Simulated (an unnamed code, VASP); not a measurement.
# Pt (Pt wire along [100], 25 atoms a period) in two plane-wave programs, part 2 of 2

Aim: how closely do two programs agree when they are given the same cell, functional and k mesh? The structure shown is the end of the unnamed-code relaxation below.

VASP 6.6.1 and the unnamed code.

So far: Set-up; the unnamed code: relaxation, PBE.

## Step 3: VASP: single point, PBE

Level of this step: PBE; plane waves and PAW (Pt) (VASP).

The same cell, functional, mesh and smearing now go to VASP, with its own data sets.

Lines of VASP's logs that name or quote its potential files are left out.

INCAR

```
SYSTEM = Pt
PREC = Accurate
ENCUT = 500
EDIFF = 1E-06
NELM = 120
ISMEAR = -1
SIGMA = 0.05
LREAL = .FALSE.
ALGO = Normal
GGA = PE
NBANDS = 148
LASPH = .TRUE.
LORBIT = 11
LWAVE = .FALSE.
LCHARG = .FALSE.
ISIF = 2
GGA_COMPAT = .FALSE.
KPAR = 4
```

POSCAR

```
Pt
1.0
   14.7400000000      0.0000000000      0.0000000000
    0.0000000000     14.7400000000      0.0000000000
    0.0000000000      0.0000000000      2.6787641784
Pt
25
Direct
    0.1863872716      0.1863872716      0.0000000000
    0.1631633481      0.5000000000      0.0000000000
    0.1863872716      0.8136127284      0.0000000000
    0.3387459064      0.3387459064      0.0000000000
    0.3387459064      0.6612540936      0.0000000000
    0.5000000000      0.1631633481      0.0000000000
    0.5000000000      0.5000000000      0.0000000000
    0.5000000000      0.8368366519      0.0000000000
    0.6612540936      0.3387459064      0.0000000000
    0.6612540936      0.6612540936      0.0000000000
    0.8136127284      0.1863872716      0.0000000000
    0.8368366519      0.5000000000      0.0000000000
    0.8136127284      0.8136127284      0.0000000000
    0.1711464711      0.3435019529      0.5000000000
    0.1711464711      0.6564980471      0.5000000000
    0.3435019529      0.1711464711      0.5000000000
    0.3350037999      0.5000000000      0.5000000000
    0.3435019529      0.8288535289      0.5000000000
    0.5000000000      0.3350037999      0.5000000000
    0.5000000000      0.6649962001      0.5000000000
    0.6564980471      0.1711464711      0.5000000000
    0.6649962001      0.5000000000      0.5000000000
    0.6564980471      0.8288535289      0.5000000000
    0.8288535289      0.3435019529      0.5000000000
    0.8288535289      0.6564980471      0.5000000000
```

KPOINTS

```
Automatic mesh
0
Gamma
1 1 21
0 0 0
```

The projector-augmented-wave data sets are Pt (PBE family, release 64).

Command:

```
> mpirun -np 4 vasp_std
```

Numbers of over 12 decimals in the logs are rounded to 6 here.

The program printed:

```text
[banner, memory and clock lines left out]
running    4 mpi-ranks, on    1 nodes
 distrk:  each k-point on    1 cores,    4 groups
 distr:  one band on    1 cores,    1 groups

 POSCAR found type information on POSCAR Pt
 POSCAR found :  1 types and      25 ions
|                                                                             |
|               ----> ADVICE to this user running VASP <----                  |
|                                                                             |
|     You have a (more or less) 'large supercell' and for larger cells it     |
|     might be more efficient to use real-space projection operators.         |
|     Therefore, try LREAL= Auto in the INCAR file.                           |
|     Mind: For very accurate calculation, you might also keep the            |
|     reciprocal projection scheme (i.e. LREAL=.FALSE.).                      |
|                                                                             |

 LDA part: xc-table for (Slater+PW92), standard interpolation
 POSCAR, INCAR and KPOINTS ok, starting setup
 FFT: planning ... GRIDC
 FFT: planning ... GRID_SOFT
 FFT: planning ... GRID
 WAVECAR not read
 entering main loop
       N       E                     dE             d eps       ncg     rms          rms(c)
DAV:   1     0.160304625813E+04    0.16030E+04   -0.11988E+05  3280   0.151E+03
DAV:   2    -0.536557848285E+02   -0.16567E+04   -0.15671E+04  3592   0.322E+02
DAV:   3    -0.146757045842E+03   -0.93101E+02   -0.81936E+02  4040   0.630E+01
DAV:   4    -0.151496997578E+03   -0.47400E+01   -0.45022E+01  4328   0.127E+01
DAV:   5    -0.151659471486E+03   -0.16247E+00   -0.15755E+00  4132   0.222E+00    0.503E+01
DAV:   6    -0.148670261075E+03    0.29892E+01   -0.44800E+01  3716   0.222E+01    0.423E+01
DAV:   7    -0.155956159454E+03   -0.72859E+01   -0.48202E+01  4392   0.375E+01    0.367E+01
DAV:   8    -0.146349373636E+03    0.96068E+01   -0.27983E+01  4172   0.227E+01    0.170E+01
DAV:   9    -0.142033701337E+03    0.43157E+01   -0.12848E+01  3848   0.195E+01    0.920E+00
DAV:  10    -0.141886052180E+03    0.14765E+00   -0.18844E+00  3624   0.478E+00    0.571E+00
DAV:  11    -0.141841708011E+03    0.44344E-01   -0.63988E-01  3656   0.349E+00    0.368E+00
DAV:  12    -0.141781964926E+03    0.59743E-01   -0.35301E-01  3740   0.290E+00    0.254E+00
DAV:  13    -0.141756182349E+03    0.25783E-01   -0.10188E-01  3564   0.124E+00    0.106E+00
DAV:  14    -0.141751489774E+03    0.46926E-02   -0.16288E-02  3696   0.575E-01    0.521E-01
DAV:  15    -0.141750138558E+03    0.13512E-02   -0.49934E-03  3492   0.316E-01    0.264E-01
DAV:  16    -0.141749932673E+03    0.20588E-03   -0.72836E-04  3812   0.912E-02    0.123E-01
DAV:  17    -0.141749865394E+03    0.67280E-04   -0.33594E-04  3684   0.743E-02    0.296E-02
DAV:  18    -0.141749863711E+03    0.16829E-05   -0.31714E-05  3448   0.230E-02    0.131E-02
DAV:  19    -0.141749863693E+03    0.18124E-07   -0.34984E-06  2724   0.567E-03
   1 F= -.14174986E+03 E0= -.14161708E+03  d E =-.265563E+00
```

From OUTCAR (step 3):

```text
ion  position               nearest neighbor table
   1  0.186  0.186  0.000-  14 2.68  16 2.68  14 2.68  16 2.68   4 3.18
   2  0.163  0.500  0.000-  14 2.67  15 2.67  14 2.67  15 2.67  17 2.87  17 2.87
   3  0.186  0.814  0.000-  15 2.68  18 2.68  15 2.68  18 2.68   5 3.18
   4  0.339  0.339  0.000-  17 2.73  19 2.73  17 2.73  19 2.73  14 2.81  16 2.81  14 2.81  16 2.81
                             1 3.18   7 3.36
   5  0.339  0.661  0.000-  17 2.73  20 2.73  17 2.73  20 2.73  15 2.81  18 2.81  18 2.81  15 2.81
                             3 3.18   7 3.36
   6  0.500  0.163  0.000-  16 2.67  21 2.67  16 2.67  21 2.67  19 2.87  19 2.87
   7  0.500  0.500  0.000-  17 2.78  19 2.78  20 2.78  22 2.78  17 2.78  19 2.78  20 2.78  22 2.78
                             4 3.36   5 3.36   9 3.36  10 3.36
   8  0.500  0.837  0.000-  18 2.67  23 2.67  18 2.67  23 2.67  20 2.87  20 2.87
   9  0.661  0.339  0.000-  19 2.73  22 2.73  19 2.73  22 2.73  21 2.81  21 2.81  24 2.81  24 2.81
                            11 3.18   7 3.36
  10  0.661  0.661  0.000-  20 2.73  22 2.73  20 2.73  22 2.73  23 2.81  25 2.81  23 2.81  25 2.81
                            13 3.18   7 3.36
  11  0.814  0.186  0.000-  21 2.68  24 2.68  21 2.68  24 2.68   9 3.18
  12  0.837  0.500  0.000-  24 2.67  25 2.67  24 2.67  25 2.67  22 2.87  22 2.87
  13  0.814  0.814  0.000-  23 2.68  25 2.68  23 2.68  25 2.68  10 3.18
  14  0.171  0.344  0.500-   2 2.67   2 2.67   1 2.68   1 2.68   4 2.81   4 2.81  17 3.34
  15  0.171  0.656  0.500-   2 2.67   2 2.67   3 2.68   3 2.68   5 2.81   5 2.81  17 3.34
  16  0.344  0.171  0.500-   6 2.67   6 2.67   1 2.68   1 2.68   4 2.81   4 2.81  19 3.34
  17  0.335  0.500  0.500-   4 2.73   5 2.73   4 2.73   5 2.73   7 2.78   7 2.78   2 2.87   2 2.87
                            14 3.34  15 3.34  19 3.44  20 3.44
  18  0.344  0.829  0.500-   8 2.67   8 2.67   3 2.68   3 2.68   5 2.81   5 2.81  20 3.34
  19  0.500  0.335  0.500-   4 2.73   9 2.73   4 2.73   9 2.73   7 2.78   7 2.78   6 2.87   6 2.87
                            16 3.34  21 3.34  17 3.44  22 3.44
  20  0.500  0.665  0.500-   5 2.73  10 2.73   5 2.73  10 2.73   7 2.78   7 2.78   8 2.87   8 2.87
                            18 3.34  23 3.34  22 3.44  17 3.44
  21  0.656  0.171  0.500-   6 2.67   6 2.67  11 2.68  11 2.68   9 2.81   9 2.81  19 3.34
  22  0.665  0.500  0.500-   9 2.73  10 2.73   9 2.73  10 2.73   7 2.78   7 2.78  12 2.87  12 2.87
                            24 3.34  25 3.34  19 3.44  20 3.44
  23  0.656  0.829  0.500-   8 2.67   8 2.67  13 2.68  13 2.68  10 2.81  10 2.81  20 3.34
  24  0.829  0.344  0.500-  12 2.67  12 2.67  11 2.68  11 2.68   9 2.81   9 2.81  22 3.34
  25  0.829  0.656  0.500-  12 2.67  12 2.67  13 2.68  13 2.68  10 2.81  10 2.81  22 3.34

  LATTYP: Found a simple tetragonal cell.
 ALAT       =    14.7400000000
 C/A-ratio  =     0.1817343405

 Subroutine GETGRP returns: Found 16 space group operations
 (whereof 16 operations were pure point group operations)

The static configuration has the point symmetry D_4h.

 Found     11 irreducible k-points:

   k-points           NKPTS =     11   k-points in BZ     NKDIM =     11   number of bands    NBANDS=    148

   dimension x,y,z NGX =   108 NGY =  108 NGZ =   20
   dimension x,y,z NGXF=   216 NGYF=  216 NGZF=   40

   ENCUT  =  500.0 eV  36.75 Ry    6.06 a.u.  26.87 26.87  4.88*2*pi/ulx,y,z

   NELECT =     250.0000    total number of electrons

 k-points in reciprocal lattice and weights: Automatic mesh
   0.00000000  0.00000000  0.00000000       0.048
   0.00000000  0.00000000  0.04761905       0.095
   0.00000000  0.00000000  0.09523810       0.095
   0.00000000  0.00000000  0.14285714       0.095
   0.00000000  0.00000000  0.19047619       0.095
   0.00000000  0.00000000  0.23809524       0.095
   0.00000000  0.00000000  0.28571429       0.095
   0.00000000  0.00000000  0.33333333       0.095
   0.00000000  0.00000000  0.38095238       0.095
   0.00000000  0.00000000  0.42857143       0.095
   0.00000000  0.00000000  0.47619048       0.095

 average (electrostatic) potential at core
       1 -68.2291       2 -68.5567       3 -68.2291       4 -68.8748       5 -68.8748
       6 -68.5567       7 -68.9587       8 -68.5567       9 -68.8748      10 -68.8748
      11 -68.2291      12 -68.5567      13 -68.2291      14 -68.5584      15 -68.5584
      16 -68.5584      17 -68.9520      18 -68.5584      19 -68.9520      20 -68.9520
      21 -68.5584      22 -68.9520      23 -68.5584      24 -68.5584      25 -68.5584

 E-fermi :   5.1868

 k-point     1 :       0.0000    0.0000    0.0000
  band No.  band energies     occupation
    ...
    125       5.0309      1.91529
    126       5.0351      1.90829
    127       5.0496      1.87915
    128       5.1819      1.04871
    129       5.1819      1.04870
    130       5.2555      0.40409
    131       5.2671      0.33423
    132       5.2671      0.33423
    133       5.2718      0.30917
    134       5.3208      0.12843
    ...

 k-point     2 :       0.0000    0.0000    0.0476
  band No.  band energies     occupation
    ...
    128       5.1792      1.07638
    129       5.1813      1.05498
    130       5.1813      1.05498
    131       5.2224      0.65804
    132       5.2224      0.65804
    133       5.3602      0.06047
    134       5.3677      0.05230
    135       5.3677      0.05230
    136       5.3994      0.02808
    137       5.5868      0.00067
    ...

 k-point     3 :       0.0000    0.0000    0.0952
  band No.  band energies     occupation
    ...
    128       5.0566      1.86233
    129       5.0653      1.83825
    130       5.0653      1.83825
    131       5.2141      0.73354
    132       5.2141      0.73354
    133       5.2867      0.23902
    134       5.2867      0.23902
    135       5.3312      0.10557
    136       5.4665      0.00741
    137       5.6194      0.00035
    ...

  Total       -4.4930721     -4.4930721     -1.2662587      0.0000000      0.0000000      0.0000000
  in kB      -12.3687132    -12.3687132     -3.4858089      0.0000000      0.0000000      0.0000000
  external PRESSURE =      -9.4077451 kB  Pullay stress =       0.0000000 kB

  energy-cutoff  :      500.00
  volume of cell :      582.01
      direct lattice vectors                 reciprocal lattice vectors
    14.740000000  0.000000000  0.000000000     0.067842605  0.000000000  0.000000000
     0.000000000 14.740000000  0.000000000     0.000000000  0.067842605  0.000000000
     0.000000000  0.000000000  2.678764178     0.000000000  0.000000000  0.373306470

 POSITION                                       TOTAL-FORCE (eV/Angst)
 -----------------------------------------------------------------------------------
      2.74735      2.74735      0.00000         0.015142      0.015142     -0.000000
      2.40503      7.37000      0.00000         0.028811     -0.000000     -0.000000
      2.74735     11.99265      0.00000         0.015142     -0.015142      0.000000
      4.99311      4.99311      0.00000        -0.004068     -0.004068      0.000000
      4.99311      9.74689      0.00000        -0.004068      0.004068     -0.000000
      7.37000      2.40503      0.00000        -0.000000      0.028811      0.000000
      7.37000      7.37000      0.00000        -0.000000     -0.000000     -0.000000
      7.37000     12.33497      0.00000        -0.000000     -0.028811     -0.000000
      9.74689      4.99311      0.00000         0.004068     -0.004068      0.000000
      9.74689      9.74689      0.00000         0.004068      0.004068     -0.000000
     11.99265      2.74735      0.00000        -0.015142      0.015142     -0.000000
     12.33497      7.37000      0.00000        -0.028811     -0.000000     -0.000000
     11.99265     11.99265      0.00000        -0.015142     -0.015142      0.000000
      2.52270      5.06322      1.33938         0.015260      0.003516     -0.000000
      2.52270      9.67678      1.33938         0.015260     -0.003516     -0.000000
      5.06322      2.52270      1.33938         0.003516      0.015260     -0.000000
      4.93796      7.37000      1.33938        -0.004975     -0.000000     -0.000000
      5.06322     12.21730      1.33938         0.003516     -0.015260     -0.000000
      7.37000      4.93796      1.33938        -0.000000     -0.004975      0.000000
      7.37000      9.80204      1.33938        -0.000000      0.004975     -0.000000
      9.67678      2.52270      1.33938        -0.003516      0.015260      0.000000
      9.80204      7.37000      1.33938         0.004975     -0.000000      0.000000
      9.67678     12.21730      1.33938        -0.003516     -0.015260     -0.000000
     12.21730      5.06322      1.33938        -0.015260      0.003516      0.000000
     12.21730      9.67678      1.33938        -0.015260     -0.003516      0.000000
 -----------------------------------------------------------------------------------
    total drift:                                0.000000     -0.000000     -0.000000

  FREE ENERGIE OF THE ION-ELECTRON SYSTEM (eV)
  ---------------------------------------------------
  free  energy   TOTEN  =      -141.7498636927 eV

  energy  without entropy=     -141.4843005261  energy(sigma->0) =     -141.61708211

 total charge
# of ion       s       p       d       tot
------------------------------------------
    1        0.681   0.386   8.058   9.125
    2        0.681   0.512   7.997   9.191
    3        0.681   0.386   8.058   9.125
    4        0.631   0.568   8.026   9.225
    5        0.631   0.568   8.026   9.225
    6        0.681   0.512   7.997   9.191
    7        0.637   0.574   7.999   9.211
    8        0.681   0.512   7.997   9.191
    9        0.631   0.568   8.026   9.225
   10        0.631   0.568   8.026   9.225
   11        0.681   0.386   8.058   9.125
   12        0.681   0.512   7.997   9.191
   13        0.681   0.386   8.058   9.125
   14        0.673   0.507   8.016   9.196
   15        0.673   0.507   8.016   9.196
   16        0.673   0.507   8.016   9.196
   17        0.637   0.574   8.004   9.214
   18        0.673   0.507   8.016   9.196
   19        0.637   0.574   8.004   9.214
   20        0.637   0.574   8.004   9.214
   21        0.673   0.507   8.016   9.196
   22        0.637   0.574   8.004   9.214
   23        0.673   0.507   8.016   9.196
   24        0.673   0.507   8.016   9.196
   25        0.673   0.507   8.016   9.196
--------------------------------------------------
tot         16.538  12.791 200.472 229.801

[... 3 further parts left out ...]
```

## Step 4: Differences

Known differences besides the potentials themselves: the data sets hold 450 valence electrons in the unnamed code (on its PAW soft_1 files) and 250 in VASP; the cutoff is 420 eV in the unnamed code and 500 eV in VASP; the unnamed code's pressure holds a Pulay correction, VASP's none. Total energies have different zeros and are not compared.

Compared:

```tsv
quantity	unnamed code	VASP	difference
pressure (GPa)	-0.63	-0.94	+0.31
```

The largest component of a force difference here is 22 meV/Å.

## Step 5: Outcome

- difference in pressure (single point, PBE): 0.31 GPa
- r.m.s. force difference (single point, PBE): 9.6 meV/Å

The r.m.s. force difference is 9.6 meV/Å (single point, PBE), within the 12 meV/Å picked in this series as the mark of a large difference. The data sets hold unlike numbers of valence electrons (450 in the unnamed code and 250 in VASP), so part of the differences may come from the potentials. Such differences can come from data sets, numerical settings and the points named under the comparisons, not from the functional's error against experiment.

[Lines on the potential files, build, host, timing and source positions are cut from VASP's logs without a mark.]

[Logs are printed without paths, hosts, clocks, repeated set-up lines and the standing remarks that a program may print on its own settings, such as how far it seeks lower states.]

[Hosts, paths, dates, database ids (printed as entryN), source tags and the programs' standing remarks are cut or masked in the printed files.]

[VASP runs that did not converge can be left out without a line of their own.]
